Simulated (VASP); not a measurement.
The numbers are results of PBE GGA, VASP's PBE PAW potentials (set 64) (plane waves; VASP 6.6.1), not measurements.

VASP ran on this input.

KPOINTS:
```
Regular mesh
0
G
 12 12 12
```

### INCAR
```
LREAL=.False.   ! projection in real space or not
ENCUT=520   ! plane-wave cut-off (eV)
NELM=100   ! most electronic steps
GGA=PE
SYSTEM=ZrN
PREC=Accurate
SIGMA=0.1
LASPH=.True.
ISIF=2   ! forces and stress, cell fixed
ISMEAR=1   ! Methfessel-Paxton
LWAVE=.False.
EDIFF=1E-6   ! SCF stop (eV)
LMAXMIX=4
ALGO=VeryFast
LCHARG=.False.
```

POSCAR:
```
ZrN
1
    0.0000000000     2.3358000000     2.3358000000
    2.3358000000     0.0000000000     2.3358000000
    2.3358000000     2.3358000000     0.0000000000
Zr N
1 1
Direct
  0.0000000000   0.0000000000   0.0000000000
  0.5000000000   0.5000000000   0.5000000000
```

POTCAR, in this order: Zr_sv N (PBE.64 set). Program: vasp_std.

Task: Predict the energy per atom (σ→0), pressure, band gap (on the k-mesh).

Result: 
```
Property                                                     Value
------------------------  ----------------------------------------
energy per atom (σ→0)                           -980.9 kJ/mol-atom
band gap (on the k-mesh)  none (metal, semimetal or under 0.01 eV)
pressure                                                -11.01 GPa
```

### OSZICAR
```
...
RMM:  51    -0.203333353588E+02    0.12652E-05   -0.64225E-06   971   0.627E-03    0.177E-04
RMM:  52    -0.203333353019E+02    0.56819E-07   -0.17464E-05   987   0.612E-03    0.814E-05
RMM:  53    -0.203333341453E+02    0.11566E-05   -0.56042E-06   940   0.605E-03    0.172E-04
RMM:  54    -0.203333340398E+02    0.10557E-06   -0.15135E-05   993   0.605E-03    0.855E-05
RMM:  55    -0.203333329973E+02    0.10425E-05   -0.50320E-06   915   0.589E-03    0.151E-04
RMM:  56    -0.203333328219E+02    0.17540E-06   -0.12663E-05   946   0.584E-03    0.112E-04
RMM:  57    -0.203333318794E+02    0.94253E-06   -0.44646E-06   950   0.586E-03
   1 F= -.20333332E+02 E0= -.20333516E+02  d E =0.552426E-03
```

The compound is ZrN in the rock salt structure. The cell was not relaxed at this level. The run is one of a series of settings (ALGO = VeryFast against the base run), some of them coarse on purpose. The electron count is odd and the run is not spin-polarised, which forces a metal.
